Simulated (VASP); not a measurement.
A convergence study with VASP on CoSi₂ (fluorite): a few settings are varied, all else stays as given below, so the limit is that of these other settings. The cell's lengths are 1 % over those of the tabulated start and one atom is moved, so it is off equilibrium.

```
CELL_PARAMETERS angstrom
      0.00000     2.70680     2.70680
      2.70680     0.00000     2.70680
      2.70680     2.70680     0.00000
ATOMIC_POSITIONS crystal
  Co 0.00000 0.00000 0.00000
  Si 0.25000 0.25000 0.25000
  Si 0.73881 0.76119 0.76119
```

Level of theory: PBE GGA, VASP's PBE PAW potentials (set 64) (plane waves; VASP). The last row used: ADDGRID = .TRUE., 500 eV cut-off, 11×11×11 Γ-centred mesh, first-order Methfessel-Paxton smearing of 0.10 eV, potentials Co Si.

```csv
setting,E (eV/atom),pressure (GPa),largest force (eV/Å),plane waves
"ADDGRID = unset, ENCUT = 200, PREC = Low",-6.2730,[?],[?],268
"ADDGRID = unset, ENCUT = 200, PREC = Normal",-6.2730,-34.01,0.449,268
"ADDGRID = .TRUE., ENCUT = 200, PREC = Normal",-6.2730,[?],0.449,268
"ADDGRID = .TRUE., ENCUT = 200, PREC = Accurate",-6.2724,-34.12,0.448,268
"ADDGRID = unset, ENCUT = 300, PREC = Low",-6.4179,-5.14,0.461,487
"ADDGRID = unset, ENCUT = 300, PREC = Normal",-6.4179,-5.21,0.462,487
"ADDGRID = .TRUE., ENCUT = 300, PREC = Normal",-6.4180,-5.21,0.463,487
"ADDGRID = .TRUE., ENCUT = 300, PREC = Accurate",-6.4182,-5.20,0.463,487
"ADDGRID = unset, ENCUT = 400, PREC = Low",-6.4206,-5.09,0.463,736
"ADDGRID = unset, ENCUT = 400, PREC = Normal",-6.4208,-5.15,0.465,736
"ADDGRID = .TRUE., ENCUT = 400, PREC = Normal",-6.4207,-5.16,0.465,736
"ADDGRID = .TRUE., ENCUT = 400, PREC = Accurate",-6.4207,-5.16,0.465,736
"ADDGRID = unset, ENCUT = 500, PREC = Low",-6.4205,-5.01,0.465,1026
"ADDGRID = unset, ENCUT = 500, PREC = Normal",-6.4206,-5.00,0.465,1026
"ADDGRID = .TRUE., ENCUT = 500, PREC = Normal",-6.4206,-5.00,0.465,1026
"ADDGRID = .TRUE., ENCUT = 500, PREC = Accurate",-6.4206,-5.00,0.465,1026
```

Task: What belongs in the gaps?

Result: 
- ADDGRID = .TRUE., ENCUT = 200, PREC = Normal, pressure (GPa): -34.02
- ADDGRID = unset, ENCUT = 200, PREC = Low, pressure (GPa): -33.96
- ADDGRID = unset, ENCUT = 200, PREC = Low, largest force (eV/Å): 0.447

Left out are rungs that failed or repeat a setting and relaxations that didn't move; long series are thinned to 24 rows.

The compound is CoSi2 in the fluorite structure. The cell was not relaxed at this level, it is distorted from the ideal structure. The run is not spin-polarised, so no magnetic state was tried. The electron count is odd and the run is not spin-polarised, which forces a metal.
